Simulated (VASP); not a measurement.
# YSi2 (I4/mmm) in VASP: single point with r2SCAN

Aim: the single point of YSi2 with r2SCAN.

Program: VASP 6.6.1. These are calculated values, not measurements. Logs are shortened: lines on timing, memory, paths and dates and some standing lists are left out, and cuts for length are marked.

## Step 1: The cell of the first run

It takes space group I4/mmm (No. 139, tetragonal). The conventional cell has a = 3.475 Å, b = 3.475 Å, c = 9.335 Å, α = 90.00°, β = 90.00°, γ = 90.00°. Y (site symmetry 4/mmm) has 10 Si at 2.91 to 3.11 Å and 4 Y at 3.47 Å within 3.8 Å. Within 3.8 Å of Si (site symmetry 4mm) lie 9 Si at 2.90 to 3.47 Å and 5 Y at 2.91 to 3.11 Å.

## Step 2: Single point, r2SCAN

The input, POSCAR:

```
YSi2
1.0
    0.0000000000      3.4745840000      0.0000000000
    3.4745840000      0.0000000000      0.0000000000
    1.7372920000      1.7372920000     -4.6676640000
Y Si
1 2
Direct
    0.0000000000      0.0000000000      0.0000000000
    0.3330000000      0.3330000000      0.3340000000
    0.6670000000      0.6670000000      0.6660000000
```

The input, INCAR.step1:

```
SYSTEM = YSi2
PREC = Accurate
ENCUT = 550
ISMEAR = -1
SIGMA = 0.1
LREAL = .False.
LASPH = .True.
NELM = 120
NBANDS = 16
GGA = PE
ALGO = Normal
EDIFF = 1E-5
LWAVE = .True.
LCHARG = .False.
GGA_COMPAT = .False.
```

The input, INCAR.step2:

```
SYSTEM = YSi2
PREC = Accurate
ENCUT = 550
EDIFF = 1E-6
ISMEAR = -1
SIGMA = 0.1
LREAL = .False.
LASPH = .True.
NELM = 120
ALGO = Normal
ISIF = 2
LWAVE = .False.
LCHARG = .False.
METAGGA = R2SCAN
LMIXTAU = .True.
NBANDS = 16
ISTART = 1
GGA_COMPAT = .False.
```

The input, KPOINTS:

```
regular mesh
0
Gamma
  10 10 10
  0 0 0
```

Potentials or basis: VASP PAW PBE potentials, release 64 (Y_sv, Si).

Started as:

```
$ cat potpaw_PBE.64/Y_sv/POTCAR potpaw_PBE.64/Si/POTCAR > POTCAR
$ cp INCAR.step1 INCAR
$ mpirun -np 1 vasp_std > vasp.out
$ cp INCAR.step2 INCAR
$ mpirun -np 1 vasp_std > vasp.out
```

OUTCAR:

```text
SYSTEM = YSi2
   PREC = Accurate
   ENCUT = 550
   EDIFF = 1E-6
   ISMEAR = -1
   LREAL = .False.
   LASPH = .True.
   NELM = 120
   ISIF = 2
   METAGGA = R2SCAN
   ISTART = 1

 ion  position               nearest neighbor table
   1  0.000  0.000  0.000-   3 2.91   3 2.91   3 2.91   2 2.91   3 2.91   2 2.91   2 2.91   2 2.91
                             2 3.11   3 3.11
   2  0.333  0.333  0.334-   3 2.90   3 2.90   3 2.90   3 2.90   1 2.91   1 2.91   1 2.91   1 2.91
                             1 3.11   3 3.12
   3  0.667  0.667  0.666-   2 2.90   2 2.90   2 2.90   2 2.90   1 2.91   1 2.91   1 2.91   1 2.91
                             1 3.11   2 3.12

  LATTYP: Found a body centered tetragonal cell.
 ALAT       =     3.4745840000
 C/A-ratio  =     2.6867469602

  Lattice vectors:

 A1 = (  -1.7372920000,   1.7372920000,   4.6676640000)
 A2 = (   1.7372920000,  -1.7372920000,   4.6676640000)
 A3 = (   1.7372920000,   1.7372920000,  -4.6676640000)

Analysis of symmetry for initial positions (statically):
=====================================================================
 Subroutine PRICEL returns:
 Original cell was already a primitive cell.

 Routine SETGRP: Setting up the symmetry group for a
 body centered tetragonal supercell.

 Subroutine GETGRP returns: Found 16 space group operations
 (whereof 16 operations were pure point group operations)
 out of a pool of 16 trial point group operations.

The static configuration has the point symmetry D_4h.

Analysis of symmetry for dynamics (positions and initial velocities):
=====================================================================
 Subroutine PRICEL returns:
 Original cell was already a primitive cell.

 Routine SETGRP: Setting up the symmetry group for a
 body centered tetragonal supercell.

 Subroutine GETGRP returns: Found 16 space group operations
 (whereof 16 operations were pure point group operations)
 out of a pool of 16 trial point group operations.

The dynamic configuration has the point symmetry D_4h.

 Subroutine INISYM returns: Found 16 space group operations
 (whereof 16 operations are pure point group operations),
 and found     1 'primitive' translations

----------------------------------------------------------------------------------------

                                     Primitive cell

  volume of cell :      56.3515

  direct lattice vectors                    reciprocal lattice vectors
     0.000000000  3.474584000  0.000000000     0.000000000  0.287804238  0.107119964
     3.474584000  0.000000000  0.000000000     0.287804238  0.000000000  0.107119964
     1.737292000  1.737292000 -4.667664000     0.000000000  0.000000000 -0.214239928

  length of vectors
     3.474584000  3.474584000  5.274794233     0.307092765  0.307092765  0.214239928

  position of ions in fractional coordinates (direct lattice)
     0.000000000  0.000000000  0.000000000
     0.333000000  0.333000000  0.334000000
     0.667000000  0.667000000  0.666000000

  ion indices of the primitive-cell ions
   primitive index   ion index
                 1           1
                 2           2
                 3           3

----------------------------------------------------------------------------------------

 KPOINTS: regular mesh

Automatic generation of k-mesh.
 Grid dimensions read from file:
 generate k-points for:   10   10   10

 Generating k-lattice:

  Cartesian coordinates                     Fractional coordinates (reciprocal lattice)
     0.000000000  0.028780424  0.010711996     0.100000000  0.000000000  0.000000000
     0.028780424  0.000000000  0.010711996     0.000000000  0.100000000  0.000000000
     0.000000000  0.000000000 -0.021423993     0.000000000  0.000000000  0.100000000

  Length of vectors
     0.030709276  0.030709276  0.021423993

  Shift w.r.t. Gamma in fractional coordinates (k-lattice)
     0.000000000  0.000000000  0.000000000

 Subroutine IBZKPT returns following result:
 ===========================================

 Found    102 irreducible k-points:

 Following reciprocal coordinates:
            Coordinates               Weight
  0.000000  0.000000  0.000000      1.000000
  0.100000  0.000000 -0.000000      8.000000
  0.200000  0.000000 -0.000000      8.000000
  0.300000  0.000000  0.000000      8.000000
  0.400000  0.000000  0.000000      8.000000
  0.500000  0.000000  0.000000      4.000000
[... 16 lines left out ...]
  0.300000  0.300000  0.000000      8.000000
  0.400000  0.300000  0.000000     16.000000
 [... further k-points ...]
   k-points           NKPTS =    102   k-points in BZ     NKDIM =    102   number of bands    NBANDS=     16
   number of dos      NEDOS =    301   number of ions     NIONS =      3
   total plane-waves  NPLWV =  31360
   dimension x,y,z NGX =    28 NGY =   28 NGZ =   40
   dimension x,y,z NGXF=    56 NGYF=   56 NGZF=   80
   ions per type =               1   2
   NGX,Y,Z   is equivalent  to a cutoff of  13.40, 13.40, 12.61 a.u.
   NGXF,Y,Z  is equivalent  to a cutoff of  26.79, 26.79, 25.21 a.u.
 SYSTEM =  YSi2
   PREC   = accura    normal or accurate (medium, high low for compatibility)
   ISTART =      1    job   : 0-new  1-cont  2-samecut
   ICHARG =      0    charge: 1-file 2-atom 10-const
   ISPIN  =      1    spin polarized calculation?
   LNONCOLLINEAR =      F non collinear calculations
   LSORBIT =      F    spin-orbit coupling
   LASPH  =      T    aspherical Exc in radial PAW
   ENCUT  =  550.0 eV  40.42 Ry    6.36 a.u.   6.64  6.64 10.09*2*pi/ulx,y,z
   NELM   =    120;   NELMIN=  2; NELMDL=  0     # of ELM steps
   EDIFF  = 0.1E-05   stopping-criterion for ELM
   LREAL  =      F    real-space projection
   EDIFFG = 0.1E-04   stopping-criterion for IOM
   NSW    =      0    number of steps for IOM
   IBRION =     -1    ionic relax: 0-MD 1-quasi-New 2-CG
   NFREE  =      0    steps in history (QN), initial steepest desc. (CG)
   ISIF   =      2    stress and relaxation
   ISYM   =      2    0-nonsym 1-usesym 2-fastsym
   POTIM  = 0.5000    time-step for ionic-motion
   TEBEG  =    0.0;   TEEND  =   0.0 temperature during run
   PSTRESS=    0.0 pullay stress
   NELECT =      19.0000    total number of electrons
   NUPDOWN=      -1.0000    fix difference up-down
   EMIN   =  10.00;   EMAX   =-10.00  energy-range for DOS
   EFERMI =   0.00;   METHOD = LEGACY
   ISMEAR =    -1;   SIGMA  =   0.10  broadening in eV -4-tet -1-fermi 0-gaus
   EFERMI_NEDOS =   21; number of points for ismear=-14 and -15
   IALGO  =     38    algorithm
   IMIX   =      4    mixing-type and parameters
     AMIX     =   0.40;   BMIX     =  1.00
     AMIX_MAG =   1.60;   BMIX_MAG =  1.00
  volume/ion in A,a.u.               =      18.78       126.76
  Fermi-wavevector in a.u.,A,eV,Ry     =   1.139439  2.153227 17.664723  1.298321
  Thomas-Fermi vector in A             =   2.276142
   LORBIT       =      0    0 simple, 1 ext, 2 COOP (PROOUT), +10 PAW based schemes
   METAGGA = R2SCAN    functional components
   LHFCALC =     F    Hartree Fock is set to
   AEXX    =    0.0000 exact exchange contribution
   IVDW    =     0    specifies the selected vdW correction
   LEPSILON=     F    determine dielectric tensor
   LRPA    =     F    only Hartree local field effects (RPA)
 non-spin polarized calculation
  energy-cutoff  :      550.00
  volume of cell :       56.35
 maximum number of plane-waves:      1674
   NGX = 13   NGY = 13   NGZ = 21

 number of electron      19.0000000 magnetization

 Free energy of the ion-electron system (eV)
  ---------------------------------------------------
  ext. energy  EPLUGINS =         0.00000000
  ---------------------------------------------------
  free energy    TOTEN  =       -37.62305329 eV

  energy without entropy =      -37.51768661  energy(sigma->0) =      -37.57036995

 E-fermi :   6.5391     XC(G=0): -11.4163

 val. band max:        6.5389499266   @ k =   0.5000   0.4000  -0.0000
 cond. band min:       6.5463338430   @ k =  -0.3000   0.3000   0.1000
 fundamental gap:      0.0073839163
 Fermi energy:         6.5390818242

 k-point     1 :       0.0000    0.0000    0.0000
  band No.  band energies     occupation
      1     -36.5592      2.00000
      2     -16.0472      2.00000
      3     -15.8345      2.00000
      4     -15.8345      2.00000
      5      -4.8199      2.00000
      6       2.0775      2.00000
[... 8 lines left out ...]
     15      11.4658      0.00000
     16      13.2377      0.00000

 k-point     2 :       0.1000    0.0000   -0.0000
  band No.  band energies     occupation
      1     -36.5554      2.00000
      2     -16.0415      2.00000
      3     -15.8884      2.00000
      4     -15.8294      2.00000
      5      -4.6556      2.00000
      6       1.5747      2.00000
[... 8 lines left out ...]
     15      12.3531      0.00000
     16      13.2036      0.00000

 k-point     3 :       0.2000    0.0000   -0.0000
  band No.  band energies     occupation
      1     -36.5454      2.00000
      2     -16.0307      2.00000
      3     -16.0219      2.00000
      4     -15.8162      2.00000
      5      -4.1815      2.00000
      6       1.0361      2.00000
[... 8 lines left out ...]
     15      12.9409      0.00000
     16      13.1036      0.00000

 k-point     4 :       0.3000    0.0000    0.0000
  band No.  band energies     occupation
      1     -36.5330      2.00000
      2     -16.1911      2.00000
      3     -16.0069      2.00000
      4     -15.7997      2.00000
      5      -3.4474      2.00000
      6       0.3715      2.00000
[... 8 lines left out ...]
     15      12.7302      0.00000
     16      13.3230      0.00000

 k-point     5 :       0.4000    0.0000    0.0000
  band No.  band energies     occupation
      1     -36.5229      2.00000
      2     -16.3198      2.00000
      3     -15.9911      2.00000
      4     -15.7863      2.00000
      5      -2.5237      2.00000
      6      -0.4945      2.00000
[... 8 lines left out ...]
     15      12.3730      0.00000
     16      12.9683      0.00000

 k-point     6 :       0.5000    0.0000    0.0000
  band No.  band energies     occupation
      1     -36.5190      2.00000
      2     -16.3680      2.00000
      3     -15.9850      2.00000
      4     -15.7812      2.00000
      5      -1.5219      2.00000
      6      -1.4800      2.00000
[... 8 lines left out ...]
     15      12.7717      0.00000
     16      12.8335      0.00000
[... 267 lines left out ...]
 k-point    21 :      -0.3000    0.2000   -0.0000
  band No.  band energies     occupation
      1     -36.5197      2.00000
      2     -16.1604      2.00000
      3     -15.9783      2.00000
      4     -15.9748      2.00000
      5      -3.1095      2.00000
      6       1.0025      2.00000
[... 8 lines left out ...]
     15      12.3891      0.00000
     16      12.7198      0.00000

 k-point    22 :      -0.2000    0.2000    0.0000
  band No.  band energies     occupation
      1     -36.5319      2.00000
      2     -16.0175      2.00000
      3     -15.9980      2.00000
      4     -15.9828      2.00000
      5      -3.7355      2.00000
      6       1.5220      2.00000
[... 8 lines left out ...]
     15      12.9397      0.00000
     16      13.4225      0.00000

 k-point    23 :       0.3000    0.3000    0.0000
  band No.  band energies     occupation
      1     -36.5076      2.00000
      2     -16.1449      2.00000
      3     -16.1156      2.00000
      4     -15.9686      2.00000
      5      -2.1490      2.00000
      6      -0.0184      2.00000
[... 8 lines left out ...]
     15      13.3876      0.00000
     16      14.0896      0.00000

 k-point    24 :       0.4000    0.3000    0.0000
  band No.  band energies     occupation
      1     -36.4979      2.00000
      2     -16.2509      2.00000
      3     -16.1062      2.00000
      4     -15.9493      2.00000
      5      -1.3832      2.00000
      6      -0.3931      2.00000
[... 8 lines left out ...]
     15      13.1013      0.00000
     16      14.2063      0.00000

 [... further k-points ...]

------------------------ aborting loop because EDIFF is reached ----------------------------------------

  FORCE on cell =-STRESS in cart. coord.  units (eV):
  Direction    XX          YY          ZZ          XY          YZ          ZX
  --------------------------------------------------------------------------------------
  -------------------------------------------------------------------------------------
  Total        2.0383681      2.0383681      2.7983790      0.0000000      0.0000000     -0.0000000
  in kB       57.9546090     57.9546090     79.5631380      0.0000000      0.0000000     -0.0000000
  external PRESSURE =      65.1574520 kB  Pullay stress =       0.0000000 kB

 VOLUME and BASIS-vectors are now :
 -----------------------------------------------------------------------------
  energy-cutoff  :      550.00
  volume of cell :       56.35
      direct lattice vectors                 reciprocal lattice vectors
     0.000000000  3.474584000  0.000000000     0.000000000  0.287804238  0.107119964
     3.474584000  0.000000000  0.000000000     0.287804238  0.000000000  0.107119964
     1.737292000  1.737292000 -4.667664000     0.000000000  0.000000000 -0.214239928

 POSITION                                       TOTAL-FORCE (eV/Angst)
 -----------------------------------------------------------------------------------
      0.00000      0.00000      0.00000         0.000000      0.000000      0.000000
      1.73729      1.73729     -1.55900         0.000000      0.000000     -1.898889
      3.47458      3.47458     -3.10866        -0.000000     -0.000000      1.898889
 -----------------------------------------------------------------------------------
    total drift:                                0.000000     -0.000000     -0.000000

  FREE ENERGIE OF THE ION-ELECTRON SYSTEM (eV)
  ---------------------------------------------------
  free  energy   TOTEN  =       -37.6230532869 eV

  energy  without entropy=      -37.5176866058  energy(sigma->0) =      -37.57036995
```

It took 5.8 min on 1 thread of Intel Xeon 8481C, shared host; peak memory 0.27 GiB.

Results:

```yaml
Free_energy: -37.6231 eV
Pressure: 6.5 GPa
Largest_force: 1.899 eV/Å
Band_gap_on_the_k_mesh: zero (an odd number of electrons rules out a gap without spin polarisation)
```

Forces in eV/Å, atoms in the order of the input:
```
Y    0.000  0.000  0.000
Si   0.000  0.000 -1.899
Si   0.000  0.000  1.899
```

Levels at points of the mesh, in eV from the Fermi level:
```csv
k point,band 7,band 8,band 9,band 10,band 11,band 12
"(0.00, 0.00, 0.00)",-4.39,-0.44,-0.44,0.07,3.08,3.88
"(0.50, 0.00, 0.00)",-3.40,-3.23,0.02,0.28,2.98,3.11
"(0.50, 0.50, 0.00)",-4.61,-3.86,-2.52,-1.12,0.15,1.93
"(0.00, 0.00, 0.50)",-0.39,0.38,0.38,0.73,2.22,2.37
```

Caveat: the cell stands under pressure; the PAW data sets were made with another functional, which shifts forces and pressure a little; an odd number of electrons without spin polarisation forces a metal; a magnetic or distorted state may lie lower.
